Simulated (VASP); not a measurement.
Here is the system:

```xyz
3
Lattice="0.0000 2.5362 2.5869 2.5869 0.0000 2.5869 2.5869 2.5362 0.0000" Properties=species:S:1:pos:R:3 pbc="T T T"
Hf     0.0000     0.0000     0.0000
O      1.2935     1.2681     1.2935
O      3.8804     3.8043     3.8804
```

All values below come from PBE GGA, VASP's PBE PAW potentials (set 64) (plane waves; VASP). Numerical set-up: 600 eV cut-off, 8×8×8 Γ-centred mesh, Gaussian smearing of 0.050 eV, potentials Hf_pv O.

Q: Give the stress tensor in GPa (positive for a compressed cell).

A: 
```
-12.32    0.00    0.00
  0.00   -3.55    0.00
  0.00    0.00  -12.32
```
The pressure is its mean diagonal, -9.39 GPa.

The compound is HfO2 in the fluorite structure, the high-temperature cubic form, which is unstable at 0 K; the monoclinic form is the stable one. This cell was strained or had an atom moved on purpose.
